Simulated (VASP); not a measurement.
A run of VASP 6.6.1 is set up as follows.

INCAR

```
SYSTEM = Si
  PREC = Accurate
  ENCUT = 600
  EDIFF = 1E-6
  ISMEAR = 0
  SIGMA = 0.1
  LREAL = .FALSE.
  LASPH = .TRUE.
  NELM = 80
  ALGO = Normal
  ISIF = 3
  LWAVE = .FALSE.
  LCHARG = .FALSE.
  GGA = PS
  IBRION = 2
  NSW = 90
  EDIFFG = -0.04
```

The input KPOINTS:

```
Automatic mesh
0
G
  4 4 6
  0 0 0
```

The input POSCAR:

```
Si
1.0
    2.2937652805     -3.9450104384      0.0000000000
    2.2937652805      3.9450104384      0.0000000000
    0.0000000000      0.0000000000      3.6767147765
Si
4
Direct
    0.1493218303      0.8506781697      0.1305333899
    0.6493218303      0.3506781697      0.3694666101
    0.8506781697      0.1493218303      0.8694666101
    0.3506781697      0.6493218303      0.6305333899
```

Potentials or basis: VASP PAW PBE potentials, release 64 (Si).

Command:

```console
$ cat potpaw_PBE.64/Si/POTCAR > POTCAR
$ mpirun -np 1 vasp_std > vasp.out
```

(1) Estimate the relaxed volume.

(2) Predict the space group after relaxing (to 0.05 Å).

(3) Estimate the band gap on the k mesh.

(4) Estimate the relaxed cell.

Answers

(1) 16.45 Å³/atom.

(2) Cmce (No. 64).

(3) zero (band 8 reaches 8.93 eV, above the bottom of band 9 at 6.87 eV).

(4) a = 4.556 Å, b = 4.556 Å, c = 3.648 Å, α = 90.00°, β = 90.00°, γ = 119.62°.

Caveat: the k points lie up to 0.40 Å⁻¹ apart in the final cell; the PAW data sets were made with another functional, which shifts forces and pressure a little.

Time and hardware: the PBEsol cell relaxation behind this (4 atoms in its input) took 2.2 min of wall time on one MPI rank of AMD EPYC 7R13. The host was shared, so the time is rough.
